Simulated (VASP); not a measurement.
# Ba3PbO: relaxation of cell and atoms with PBEsol

Ba3PbO:

```
CELL_PARAMETERS angstrom
5.46000 0.00000 0.00000
0.00000 5.46000 0.00000
0.00000 0.00000 5.46000
ATOMIC_POSITIONS crystal
Pb 0.00000 0.00000 0.00000
O 0.50000 0.50000 0.50000
Ba 0.50000 0.50000 0.00000
Ba 0.00000 0.50000 0.50000
Ba 0.50000 0.00000 0.50000
```

- Program: VASP 6.6.1
- Task: relaxation of cell and atoms
- Functional: PBEsol
- Potentials or basis: VASP PAW PBE potentials, release 64 (Pb_d, O, Ba_sv)
- Cutoff: 600 eV
- k mesh: 4 × 4 × 4
- Occupations: gaussian, width 0.05 eV
- Spin: no spin polarisation
- Dipole correction: no
- Further INCAR settings: ALGO = Normal; EDIFF = 1e-06; IBRION = 2; EDIFFG = -0.02; NSW = 80; ISIF = 3

| Quantity | Value |
| --- | --- |
| Relaxed volume | 32.34 Å³/atom |
| Relaxed cell | a = 5.448 Å, b = 5.448 Å, c = 5.448 Å, α = 90.00°, β = 90.00°, γ = 90.00° |
| Space group after relaxing (to 0.1 Å) | Pm-3m (No. 221) |
| Energy gained by relaxing | 0.1 meV/atom |
| Ionic steps | 2 |
| Pressure after relaxing | 0.0 GPa |
| Band gap on the k mesh | zero (filled and empty bands touch) |

The path:
```tsv
step	energy change (eV)	largest force (eV/Å)	pressure (GPa)	volume (Å³)
1	0.0000	0.0000	-0.22	162.77
2	-0.0006	0.0000	0.03	161.72
```

Final structure:
```
CELL_PARAMETERS angstrom
5.44826 0.00000 0.00000
0.00000 5.44826 0.00000
0.00000 0.00000 5.44826
ATOMIC_POSITIONS crystal
Pb 0.00000 0.00000 0.00000
O 0.50000 0.50000 0.50000
Ba 0.50000 0.50000 0.00000
Ba 0.00000 0.50000 0.50000
Ba 0.50000 0.00000 0.50000
```

Levels at points of the mesh, in eV from the Fermi level:
| k point | band 21 | band 22 | band 23 | band 24 | band 25 | band 26 | band 27 | band 28 | band 29 | band 30 |
| --- | --- | --- | --- | --- | --- | --- | --- | --- | --- | --- |
| (0.00, 0.00, 0.00) | -2.67 | -2.67 | -0.27 | -0.27 | 0.02 | 0.02 | 0.02 | 0.51 | 0.51 | 0.51 |
| (0.50, 0.00, 0.00) | -2.78 | -2.78 | -2.28 | -0.68 | -0.68 | 0.41 | 1.19 | 2.05 | 2.07 | 2.30 |
| (0.50, 0.50, 0.00) | -4.17 | -2.91 | -1.35 | -1.35 | -1.22 | 1.65 | 1.65 | 2.19 | 2.19 | 2.35 |
| (0.50, 0.50, 0.50) | -4.37 | -4.37 | -0.18 | -0.18 | -0.18 | 0.87 | 0.87 | 0.87 | 2.09 | 2.09 |

Run time: 2.6 min on 1 thread of Intel Xeon 8259CL, on a shared host, peak memory 0.36 GiB.

Caveat: the PAW data sets were made with another functional, which shifts forces and pressure a little; spin-orbit coupling is left out, which moves the levels of the heavy elements.
